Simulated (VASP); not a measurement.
Calculation: PBE GGA, VASP's PBE PAW potentials (set 64) (plane waves; VASP).

VASP ran on this input.

### KPOINTS
```
Automatic mesh
0
gamma
  1 1 1
0 0 0
```

File POSCAR:
```
Ge62O
1
   11.5673955216     0.0000000000     0.0000000000
    0.0000000000    11.5673955216     0.0000000000
    0.0000000000     0.0000000000    11.5673955216
Ge O
62 1
Direct
  0.4980605807   0.9988840693   0.9987912563
  0.6258643322   0.1240966977   0.1240454970
  0.7517986113   0.2482445775   0.9990840812
  0.8757123580   0.3742271013   0.1242532158
  0.7517964453   0.9990881353   0.2481177371
  0.8756710050   0.1242595561   0.3741322214
  0.9997670246   0.9997146756   0.9996618785
  0.1281527682   0.1233301268   0.1232463245
  0.2525386700   0.2492007461   0.9998250279
  0.3807724881   0.3722967530   0.1286105838
  0.4990151441   0.5007218734   0.0014992846
  0.6274152443   0.6189570692   0.1286775911
  0.7506080152   0.7472226375   0.9998811860
  0.8764077004   0.8715227897   0.1234067671
  0.2525199743   0.9998782166   0.2491270635
  0.3807418284   0.1286239581   0.3723360146
  0.5155341103   0.2570309364   0.2570506136
  0.7421015150   0.4837522258   0.2575215453
  0.8709278020   0.6188550312   0.3722410787
  0.4989880750   0.0015048501   0.5007324284
  0.6274223698   0.1287052653   0.6189125997
  0.7422401098   0.2574688902   0.4838411646
  0.8709122082   0.3723665563   0.6188817923
  0.7506163074   0.9999962388   0.7472335976
  0.8764004060   0.1235032666   0.8715426461
  0.0011074554   0.5018312044   0.9988146770
  0.1299600919   0.6208393226   0.1288661450
  0.2486160827   0.7511460179   0.0033692891
  0.3789631561   0.8699994041   0.1287540806
  0.0008415075   0.2480713335   0.2480519309
  0.1243760703   0.3732222734   0.3732756346
  0.2571171047   0.4974537413   0.2588036087
  0.3865456160   0.6137437990   0.3960825432
  0.5024447208   0.7429674315   0.2585312817
  0.6263655680   0.8757078564   0.3732282387
  0.0010939065   0.9989419578   0.5018073238
  0.1299552428   0.1289184152   0.6208816840
  0.2571807835   0.2587902842   0.4974974223
  0.3867088224   0.3962790151   0.6135177333
  0.6040073353   0.6140769273   0.6138700026
  0.7410924661   0.7430064062   0.4972320492
  0.8710002867   0.8699940234   0.6208268996
  0.2485784328   0.0033665527   0.7511620936
  0.3789283406   0.1288148475   0.8698989056
  0.5024611451   0.2586405471   0.7429025464
  0.6263209676   0.3732660564   0.8756721304
  0.7409919838   0.4973333301   0.7429160662
  0.8709697529   0.6207989461   0.8699345636
  0.9999033882   0.7471874651   0.2491650364
  0.1267453281   0.8730613565   0.3747028000
  0.9981494992   0.5005920937   0.5005422083
  0.1232107391   0.6264648527   0.6264161634
  0.2502675931   0.7495037770   0.5026800149
  0.3731301561   0.8765565670   0.6265267677
  0.9999273375   0.2492655603   0.7472078406
  0.1268433938   0.3747608547   0.8729569942
  0.2503699979   0.5027416541   0.7493454517
  0.3731685891   0.6265381741   0.8764873659
  0.4970432557   0.7497297742   0.7496717062
  0.6251978350   0.8731247738   0.8730451616
  0.9964376393   0.7510591678   0.7510824755
  0.1249704286   0.8745360743   0.8745619369
  0.4697448863   0.5316389175   0.5311540299
```

**INCAR**
```
LWAVE = .False.
LREAL = Auto   # projection in real space or not
ISMEAR = 0
LORBIT = 11
NUPDOWN = 2
NELM = 100
PREC = Normal
ISPIN = 2   # spin-polarised
ENCUT = 400   # plane-wave cut-off (eV)
SYSTEM = Ge62O
ALGO = Fast
LHYPERFINE = .True.
LASPH = .True.   # aspherical one-centre terms
ISYM = 0
LMAXMIX = 4   # l cut-off of mixed one-centre charges
NELMIN = 4
SIGMA = 0.05
GGA = PE
LCHARG = .False.
MAGMOM = 63*0.0317
EDIFF = 1E-6
```

POTCAR, in this order: Ge O (PBE.64 set). Program: vasp_gam. Read from the step before: WAVECAR.

Output

### OSZICAR
```
       N       E                     dE             d eps       ncg     rms          rms(c)
DAV:   1    -0.276359956456E+03   -0.27636E+03   -0.32692E-05   832   0.141E-02    0.480E-03
RMM:   2    -0.276359953700E+03    0.27567E-05   -0.11183E-05   684   0.568E-03    0.191E-03
RMM:   3    -0.276359953557E+03    0.14309E-06   -0.66805E-06   581   0.302E-03    0.118E-03
RMM:   4    -0.276359953602E+03   -0.45206E-07   -0.76257E-07   418   0.141E-03
   1 F= -.27635995E+03 E0= -.27634569E+03  d E =-.285361E-01  mag=     2.0000
```

**OUTCAR**
```
------------------------ aborting loop because EDIFF is reached ----------------------------------------
  FORCE on cell =-STRESS in cart. coord.  units (eV):
  Direction    XX          YY          ZZ          XY          YZ          ZX
  --------------------------------------------------------------------------------------
  Total        1.8556401      2.0444108      2.0162491     -1.9776654      2.1540757     -1.9226383
  in kB        1.9208683      2.1162745      2.0871229     -2.0471829      2.2297942     -1.9902215
  external PRESSURE =       2.0414219 kB  Pullay stress =       0.0000000 kB
  volume of cell :     1547.77
      direct lattice vectors                 reciprocal lattice vectors
    11.567395522  0.000000000  0.000000000     0.086449884  0.000000000  0.000000000
     0.000000000 11.567395522  0.000000000     0.000000000  0.086449884  0.000000000
     0.000000000  0.000000000 11.567395522     0.000000000  0.000000000  0.086449884
 POSITION                                       TOTAL-FORCE (eV/Angst)
 -----------------------------------------------------------------------------------
      5.76126     11.55449     11.55341         0.005847      0.009709      0.006558
      7.23962      1.43548      1.43488         0.014570     -0.002310     -0.003537
      8.69635      2.87154     11.55680         0.000270     -0.003641     -0.020831
     10.12971      4.32883      1.43729         0.006156     -0.018151     -0.007434
      8.69633     11.55685      2.87008        -0.000242     -0.022248     -0.002562
     10.12923      1.43736      4.32774         0.009075     -0.007328     -0.016641
     11.56470     11.56410     11.56348         0.021186     -0.015648     -0.013506
      1.48239      1.42661      1.42564         0.002201      0.010669      0.012238
      2.92121      2.88260     11.56537         0.010020     -0.007391     -0.010605
      4.40455      4.30650      1.48769        -0.001153      0.025601      0.003777
      5.77231      5.79205      0.01734         0.001573     -0.002426     -0.003355
      7.25756      7.15972      1.48846        -0.019709      0.005255      0.001315
      8.68258      8.64342     11.56602         0.002989     -0.009762     -0.002939
     10.13775     10.08125      1.42749        -0.018743     -0.003486      0.013710
      2.92100     11.56599      2.88175         0.008755     -0.007201     -0.003351
      4.40419      1.48784      4.30696        -0.001494     -0.000086      0.021913
      5.96339      2.97318      2.97341         0.002168      0.001659      0.001392
      8.58418      5.59575      2.97885        -0.002589      0.000569      0.003383
     10.07437      7.15854      4.30586        -0.000135      0.005727      0.018125
      5.77199      0.01741      5.79217         0.004288     -0.003591     -0.003738
      7.25764      1.48878      7.15921        -0.021877      0.002302      0.007166
      8.58578      2.97824      5.59678        -0.004469      0.003460     -0.001863
     10.07419      4.30731      7.15885         0.003344      0.015267      0.003952
      8.68268     11.56735      8.64355         0.003354     -0.006608     -0.012386
     10.13767      1.42861     10.08148        -0.017858      0.016165     -0.004547
      0.01281      5.80488     11.55368        -0.006912     -0.005460      0.009913
      1.50330      7.18149      1.49065        -0.010967      0.007777      0.005610
      2.87584      8.68880      0.03897        -0.005215      0.006003     -0.007108
      4.38362     10.06363      1.48935        -0.009511      0.009548      0.003435
      0.00973      2.86954      2.86931         0.020614      0.001554     -0.000980
      1.43871      4.31721      4.31783        -0.006055     -0.002755     -0.000376
      2.97418      5.75424      2.99368         0.009152      0.012517      0.010999
      4.47133      7.09942      4.58164        -0.004728      0.002578     -0.000887
      5.81198      8.59420      2.99053        -0.004302     -0.009336      0.013305
      7.24542     10.12966      4.31728         0.003466     -0.000893     -0.005652
      0.01265     11.55516      5.80460        -0.008575      0.007298     -0.003935
      1.50324      1.49125      7.18198        -0.011516      0.006154      0.005807
      2.97491      2.99353      5.75475         0.005487      0.013495      0.012068
      4.47321      4.58392      7.09680        -0.006902     -0.006660      0.001422
      6.98679      7.10327      7.10088         0.005663     -0.001668      0.001450
      8.57251      8.59465      5.75168        -0.009029     -0.008040      0.013820
     10.07520     10.06356      7.18135        -0.004554      0.007391      0.005563
      2.87541      0.03894      8.68899        -0.005644     -0.005856      0.005120
      4.38321      1.49005     10.06246        -0.008670      0.005871      0.012917
      5.81217      2.99180      8.59345        -0.009927      0.010863     -0.012889
      7.24490      4.31772     10.12925         0.009367     -0.004684     -0.000200
      8.57135      5.75285      8.59360        -0.012388      0.015390     -0.008711
     10.07485      7.18103     10.06288        -0.006847      0.005621      0.005578
     11.56628      8.64301      2.88219         0.008089     -0.012621     -0.001580
      1.46611     10.09905      4.33434         0.000296     -0.000585     -0.001076
     11.54599      5.79055      5.78997         0.006587     -0.009316     -0.008939
      1.42523      7.24657      7.24600        -0.005893     -0.006135     -0.006316
      2.89494      8.66981      5.81470         0.012909     -0.013101      0.002837
      4.31614     10.13948      7.24728         0.010390      0.001212     -0.002513
     11.56656      2.88335      8.64325         0.004554     -0.002278     -0.015156
      1.46725      4.33501     10.09784        -0.000737      0.003691      0.001425
      2.89613      5.81541      8.66798         0.011080      0.001796     -0.012230
      4.31659      7.24741     10.13868         0.009395     -0.001898      0.005953
      5.74950      8.67242      8.67175        -0.005996     -0.010987     -0.013832
      7.23191     10.09978     10.09886        -0.000020      0.001347      0.004071
     11.52619      8.68780      8.68807        -0.003272      0.002047     -0.000261
      1.44558     10.11610     10.11640         0.019908     -0.004537     -0.003207
      5.43372      6.14968      6.14407         0.003177     -0.001850     -0.001676
 -----------------------------------------------------------------------------------
    total drift:                               -0.002671      0.002550      0.006599
  FREE ENERGIE OF THE ION-ELECTRON SYSTEM (eV)
  ---------------------------------------------------
  free  energy   TOTEN  =      -276.3599536018 eV

  energy  without entropy=     -276.3314175420  energy(sigma->0) =     -276.34568557

 total charge

# of ion       s       p       d       tot
------------------------------------------
    1        1.159   1.159   0.050   2.367
    2        1.143   1.198   0.049   2.390
    3        1.136   1.208   0.051   2.395
    4        1.144   1.197   0.049   2.390
    5        1.136   1.208   0.051   2.395
    6        1.143   1.197   0.049   2.390
    7        1.146   1.195   0.051   2.393
    8        1.137   1.205   0.052   2.393
    9        1.138   1.182   0.050   2.370
   10        1.144   1.177   0.049   2.370
   11        1.146   1.194   0.050   2.390
   12        1.144   1.177   0.048   2.369
   13        1.138   1.182   0.050   2.369
   14        1.137   1.205   0.052   2.394
   15        1.138   1.181   0.050   2.370
   16        1.144   1.177   0.049   2.370
   17        1.209   1.039   0.038   2.286
   18        1.211   1.035   0.038   2.284
   19        1.145   1.176   0.048   2.369
   20        1.146   1.194   0.050   2.390
   21        1.144   1.177   0.049   2.369
...
```
(Selected blocks of OUTCAR.)

At this cut-off the stress carries a Pulay error, which pulls relaxed volumes low.  The supercell is sampled at Γ alone, which is coarse: total energies, pressure and levels can be off, energies of defects by several tenths of an eV.

The cell is a supercell with a defect, built from Ge (diamond): O_Ge-vac_Ge.
